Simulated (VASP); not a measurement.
OSZICAR of a VASP run on PbO (litharge):

File OSZICAR:
```
...
RMM:   4    -0.135003165277E+01   -0.28686E-01   -0.10153E-01  7790   0.228E+00    0.171E-01
RMM:   5    -0.135666555626E+01   -0.66339E-02   -0.38861E-03  7036   0.919E-01    0.498E-02
RMM:   6    -0.136234850443E+01   -0.56829E-02   -0.99117E-04  7809   0.404E-01    0.226E-02
RMM:   7    -0.136224331160E+01    0.10519E-03   -0.46550E-04  8043   0.152E-01    0.160E-02
RMM:   8    -0.136183264525E+01    0.41067E-03   -0.12332E-04  8068   0.756E-02    0.594E-03
RMM:   9    -0.136216829378E+01   -0.33565E-03   -0.26842E-05  7722   0.296E-02    0.196E-03
RMM:  10    -0.136212515892E+01    0.43135E-04   -0.95145E-06  8475   0.125E-02    0.870E-04
RMM:  11    -0.136209328466E+01    0.31874E-04   -0.51987E-06  8560   0.539E-03    0.247E-04
RMM:  12    -0.136208965659E+01    0.36281E-05   -0.25897E-06  8159   0.216E-03    0.132E-04
RMM:  13    -0.136208429341E+01    0.53632E-05   -0.14572E-06  8569   0.978E-04    0.355E-05
RMM:  14    -0.136208232331E+01    0.19701E-05   -0.21199E-06  7154   0.427E-04    0.852E-06
 Linear response to external field, progress :
  Direction:   3
       N       E                     dE             d eps       ncg     rms          rms(c)
RMM:   1    -0.106857675536E+01   -0.10686E+01   -0.48155E+00  4499   0.753E+00
RMM:   2    -0.124310698442E+01   -0.17453E+00   -0.84520E-02  4917   0.195E+00    0.176E+00
RMM:   3    -0.117425025111E+01    0.68857E-01   -0.59008E-02  3984   0.199E+00    0.954E-01
RMM:   4    -0.119818879858E+01   -0.23939E-01   -0.11169E-01  4357   0.241E+00    0.157E-01
RMM:   5    -0.120423300208E+01   -0.60442E-02   -0.15078E-03  4549   0.892E-01    0.670E-02
RMM:   6    -0.120959113280E+01   -0.53581E-02    0.34920E-04  4652   0.362E-01    0.242E-02
RMM:   7    -0.121064614292E+01   -0.10550E-02    0.56343E-04  4687   0.191E-01    0.190E-02
RMM:   8    -0.121042778225E+01    0.21836E-03   -0.13811E-04  4778   0.809E-02    0.395E-03
RMM:   9    -0.121048717134E+01   -0.59389E-04   -0.48216E-05  4812   0.341E-02    0.209E-03
RMM:  10    -0.121048930629E+01   -0.21350E-05   -0.35943E-05  4925   0.146E-02    0.104E-03
RMM:  11    -0.121050196839E+01   -0.12662E-04   -0.41851E-05  4892   0.676E-03    0.385E-04
RMM:  12    -0.121049914685E+01    0.28215E-05   -0.41018E-05  4961   0.298E-03    0.135E-04
RMM:  13    -0.121049734771E+01    0.17991E-05   -0.43968E-05  5064   0.112E-03    0.639E-05
RMM:  14    -0.121049630378E+01    0.10439E-05   -0.40375E-05  4528   0.468E-04    0.294E-05
RMM:  15    -0.121049654637E+01   -0.24260E-06   -0.40884E-05  4094   0.261E-04    0.114E-05
RMM:  16    -0.121049633441E+01    0.21196E-06   -0.42745E-05  2800   0.163E-04    0.516E-06
 Linear response DOF=           4
 Linear response progress:
  Degree of freedom:   1/  4
       N       E                     dE             d eps       ncg     rms          rms(c)
RMM:   1    -0.331642001275E+00   -0.33164E+00   -0.78371E-02 10120   0.572E+00
RMM:   2    -0.333676264781E+00   -0.20343E-02   -0.25350E-02 10388   0.136E+00    0.627E-02
RMM:   3    -0.333709996676E+00   -0.33732E-04   -0.29528E-03 11821   0.440E-01    0.355E-02
RMM:   4    -0.333395602843E+00    0.31439E-03   -0.45061E-04 12081   0.162E-01    0.872E-03
RMM:   5    -0.333418603578E+00   -0.23001E-04   -0.26166E-05 12011   0.562E-02    0.441E-03
RMM:   6    -0.333444525637E+00   -0.25922E-04   -0.15109E-05 12142   0.246E-02    0.164E-03
RMM:   7    -0.333464078656E+00   -0.19553E-04    0.83601E-06 12288   0.101E-02    0.441E-04
RMM:   8    -0.333464440681E+00   -0.36203E-06    0.35794E-06 12100   0.398E-03    0.759E-05
RMM:   9    -0.333464683529E+00   -0.24285E-06    0.24546E-06 12244   0.160E-03    0.434E-05
RMM:  10    -0.333465476203E+00   -0.79267E-06    0.94279E-07 12246   0.746E-04    0.254E-05
RMM:  11    -0.333465651103E+00   -0.17490E-06   -0.36599E-07 12362   0.408E-04    0.102E-05
RMM:  12    -0.333465639484E+00    0.11619E-07   -0.40617E-07 12536   0.239E-04    0.351E-06
RMM:  13    -0.333465664280E+00   -0.24795E-07   -0.27713E-08 12699   0.155E-04    0.153E-06
RMM:  14    -0.333465655257E+00    0.90221E-08    0.13022E-07 12669   0.112E-04    0.931E-07
RMM:  15    -0.333465691402E+00   -0.36144E-07   -0.10703E-07 12049   0.898E-05    0.513E-07
RMM:  16    -0.333465692850E+00   -0.14486E-08   -0.50530E-08  9808   0.774E-05    0.341E-07
 Linear response progress:
  Degree of freedom:   2/  4
       N       E                     dE             d eps       ncg     rms          rms(c)
RMM:   1    -0.339453301856E+00   -0.33945E+00   -0.26595E-02  4180   0.587E+00
RMM:   2    -0.341976518399E+00   -0.25232E-02   -0.26623E-02  4435   0.135E+00    0.932E-02
RMM:   3    -0.341566216927E+00    0.41030E-03   -0.33618E-03  4921   0.453E-01    0.514E-02
RMM:   4    -0.340946870478E+00    0.61935E-03   -0.69530E-04  4726   0.196E-01    0.155E-02
RMM:   5    -0.340898106742E+00    0.48764E-04   -0.14872E-04  4991   0.766E-02    0.675E-03
RMM:   6    -0.340934286456E+00   -0.36180E-04   -0.13270E-05  4379   0.346E-02    0.164E-03
RMM:   7    -0.340937765220E+00   -0.34788E-05   -0.78983E-06  5077   0.172E-02    0.137E-03
RMM:   8    -0.340940670443E+00   -0.29052E-05   -0.24948E-06  4741   0.656E-03    0.906E-04
RMM:   9    -0.340949814875E+00   -0.91444E-05    0.24310E-06  5085   0.278E-03    0.281E-04
RMM:  10    -0.340951712501E+00   -0.18976E-05    0.11959E-06  5064   0.116E-03    0.111E-04
RMM:  11    -0.340951613836E+00    0.98665E-07   -0.83325E-08  4444   0.630E-04    0.706E-05
RMM:  12    -0.340952527009E+00   -0.91317E-06    0.62620E-08  5191   0.380E-04    0.153E-05
RMM:  13    -0.340952529554E+00   -0.25441E-08   -0.34358E-07  4952   0.182E-04    0.722E-06
RMM:  14    -0.340952483406E+00    0.46148E-07   -0.36076E-08  5199   0.123E-04    0.313E-06
RMM:  15    -0.340952518197E+00   -0.34791E-07   -0.10668E-07  4802   0.963E-05    0.101E-06
RMM:  16    -0.340952522813E+00   -0.46163E-08   -0.13566E-07  5150   0.810E-05    0.515E-07
RMM:  17    -0.340952520226E+00    0.25867E-08   -0.92227E-08  4549   0.744E-05    0.184E-07
 Linear response progress:
  Degree of freedom:   3/  4
       N       E                     dE             d eps       ncg     rms          rms(c)
RMM:   1    -0.365779890915E+00   -0.36578E+00    0.35040E-01 15031   0.356E+00
RMM:   2    -0.359424722801E+00    0.63552E-02   -0.12917E-02 10136   0.908E-01    0.104E-01
RMM:   3    -0.360652280785E+00   -0.12276E-02   -0.24709E-03 11580   0.384E-01    0.569E-02
RMM:   4    -0.362101029777E+00   -0.14487E-02   -0.80268E-04 10299   0.190E-01    0.121E-02
RMM:   5    -0.361981551292E+00    0.11948E-03   -0.12688E-04 12213   0.794E-02    0.600E-03
RMM:   6    -0.361939387056E+00    0.42164E-04   -0.26893E-05 12017   0.313E-02    0.146E-03
RMM:   7    -0.361973560071E+00   -0.34173E-04   -0.51723E-06 12555   0.132E-02    0.762E-04
RMM:   8    -0.361966255676E+00    0.73044E-05   -0.62147E-07 12069   0.471E-03    0.171E-04
RMM:   9    -0.361968363658E+00   -0.21080E-05    0.81420E-08 12728   0.174E-03    0.805E-05
RMM:  10    -0.361969175111E+00   -0.81145E-06    0.99968E-08 12181   0.730E-04    0.444E-05
RMM:  11    -0.361969059424E+00    0.11569E-06    0.22712E-07 12774   0.334E-04    0.140E-05
RMM:  12    -0.361968828619E+00    0.23081E-06    0.16116E-07 12669   0.160E-04    0.785E-06
RMM:  13    -0.361968828476E+00    0.14330E-09    0.19531E-07 12984   0.872E-05    0.196E-06
RMM:  14    -0.361968851892E+00   -0.23416E-07    0.14603E-07 12730   0.536E-05    0.558E-07
RMM:  15    -0.361968855647E+00   -0.37542E-08    0.21974E-07  9887   0.425E-05    0.226E-07
RMM:  16    -0.361968853893E+00    0.17535E-08    0.16624E-07  7759   0.382E-05    0.451E-08
 Linear response progress:
  Degree of freedom:   4/  4
       N       E                     dE             d eps       ncg     rms          rms(c)
RMM:   1    -0.368147748905E+00   -0.36815E+00    0.37787E-01 10384   0.353E+00
RMM:   2    -0.363185761279E+00    0.49620E-02   -0.11653E-02  6854   0.848E-01    0.979E-02
RMM:   3    -0.364200021117E+00   -0.10143E-02   -0.22119E-03  7932   0.373E-01    0.516E-02
RMM:   4    -0.365553664229E+00   -0.13536E-02   -0.10148E-03  7305   0.193E-01    0.111E-02
RMM:   5    -0.365364474989E+00    0.18919E-03   -0.12756E-04  7707   0.909E-02    0.491E-03
RMM:   6    -0.365344637187E+00    0.19838E-04   -0.28753E-05  8255   0.333E-02    0.205E-03
RMM:   7    -0.365379727061E+00   -0.35090E-04   -0.79202E-06  8168   0.147E-02    0.858E-04
RMM:   8    -0.365378344792E+00    0.13823E-05   -0.10343E-06  8317   0.560E-03    0.276E-04
RMM:   9    -0.365376938240E+00    0.14066E-05   -0.27087E-07  8708   0.197E-03    0.142E-04
RMM:  10    -0.365376791851E+00    0.14639E-06   -0.10686E-07  8350   0.827E-04    0.573E-05
RMM:  11    -0.365376953359E+00   -0.16151E-06   -0.17904E-07  8583   0.358E-04    0.220E-05
RMM:  12    -0.365377102598E+00   -0.14924E-06   -0.11518E-07  7919   0.193E-04    0.868E-06
RMM:  13    -0.365377091355E+00    0.11243E-07   -0.15867E-07  8778   0.987E-05    0.261E-06
RMM:  14    -0.365377113912E+00   -0.22556E-07   -0.10905E-07  8541   0.563E-05    0.138E-06
RMM:  15    -0.365377099441E+00    0.14470E-07   -0.19472E-07  8750   0.394E-05    0.334E-07
RMM:  16    -0.365377096842E+00    0.25992E-08   -0.12196E-07  8235   0.330E-05    0.194E-07
RMM:  17    -0.365377097739E+00   -0.89725E-09   -0.20911E-07  5452   0.299E-05    0.628E-08
 Linear response finished
```

Q: Which electronic solver shows in the log?

A: It is RMM-DIIS, which VASP uses here for the linear response to fields and displaced atoms. It doesn't tell the ground state's solver: the INCAR had ALGO = Normal, which is blocked Davidson.

Q: Is the E in the last lines the crystal's total energy?

A: No. It belongs to the linear response to a displaced atom. The total energy comes from the ground-state cycle before it, and is -24.403 eV per cell. The run had EDIFF = 1E-8, NELM = 100 (LDA (Ceperley-Alder, Perdew-Zunger), plane waves, VASP's LDA PAW potentials (set 64)).

The compound is PbO in the litharge structure. It was relaxed first.
